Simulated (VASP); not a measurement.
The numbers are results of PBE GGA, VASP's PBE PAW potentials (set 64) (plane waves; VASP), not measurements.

Input for VASP

KPOINTS:
```
Automatic mesh
0
Gamma
6 6 6
0 0 0
```

INCAR:
```
ALGO = Normal
EDIFF = 1E-6
ENCUT = 520
GGA = PE
ISMEAR = 0
LASPH = .True.
LCHARG = .False.
LMAXMIX = 4
LREAL = .False.
LWAVE = .True.
NELM = 100
PREC = Accurate
SIGMA = 0.05
SYSTEM = NaI
```

POSCAR:
```
NaI
1
    0.0000000000     3.2961145822     3.2961145822
    3.2961145822     0.0000000000     3.2961145822
    3.2961145822     3.2961145822     0.0000000000
Na I
1 1
Direct
  0.0000000000   0.0000000000   0.0000000000
  0.5000000000   0.5000000000   0.5000000000
```

POTCAR, in this order: Na_pv I (PBE.64 set). Program: vasp_std.

Output

### OSZICAR
```
       N       E                     dE             d eps       ncg     rms          rms(c)
DAV:   1     0.818026316749E+02    0.81803E+02   -0.66761E+03   352   0.111E+03
DAV:   2     0.188965465641E+01   -0.79913E+02   -0.75299E+02   380   0.239E+02
DAV:   3    -0.523446402591E+01   -0.71241E+01   -0.70779E+01   424   0.733E+01
DAV:   4    -0.545534515916E+01   -0.22088E+00   -0.22074E+00   422   0.131E+01
DAV:   5    -0.546134967692E+01   -0.60045E-02   -0.60044E-02   422   0.229E+00    0.159E+00
DAV:   6    -0.539275055815E+01    0.68599E-01   -0.97467E-02   412   0.205E+00    0.109E+00
DAV:   7    -0.538268387695E+01    0.10067E-01   -0.80129E-02   406   0.171E+00    0.594E-01
DAV:   8    -0.538503678889E+01   -0.23529E-02   -0.59788E-03   361   0.741E-01    0.160E-01
DAV:   9    -0.538499732521E+01    0.39464E-04   -0.15310E-04   409   0.135E-01    0.498E-02
DAV:  10    -0.538501300037E+01   -0.15675E-04   -0.48135E-05   403   0.814E-02    0.706E-03
DAV:  11    -0.538501348108E+01   -0.48071E-06   -0.48465E-06   382   0.236E-02
   1 F= -.53850135E+01 E0= -.53850135E+01  d E =-.490130E-15
```

**OUTCAR**
```
------------------------ aborting loop because EDIFF is reached ----------------------------------------
  FORCE on cell =-STRESS in cart. coord.  units (eV):
  Direction    XX          YY          ZZ          XY          YZ          ZX
  --------------------------------------------------------------------------------------
  Total       -0.1720786     -0.1720786     -0.1720786      0.0000000      0.0000000     -0.0000000
  in kB       -3.8494657     -3.8494657     -3.8494657      0.0000000      0.0000000     -0.0000000
  external PRESSURE =      -3.8494657 kB  Pullay stress =       0.0000000 kB
  volume of cell :       71.62
      direct lattice vectors                 reciprocal lattice vectors
     0.000000000  3.296114582  3.296114582    -0.151693756  0.151693756  0.151693756
     3.296114582  0.000000000  3.296114582     0.151693756 -0.151693756  0.151693756
     3.296114582  3.296114582  0.000000000     0.151693756  0.151693756 -0.151693756
  FREE ENERGIE OF THE ION-ELECTRON SYSTEM (eV)
  ---------------------------------------------------
  free  energy   TOTEN  =        -5.3850134811 eV

  energy  without entropy=       -5.3850134811  energy(sigma->0) =       -5.38501348
```
(Selected blocks of OUTCAR.)

The compound is NaI in the rock salt structure. An earlier relaxation changed the volume by +6 %, but the cell isn't at the minimum of the settings above: the negative pressure in the output shows that it would still contract.
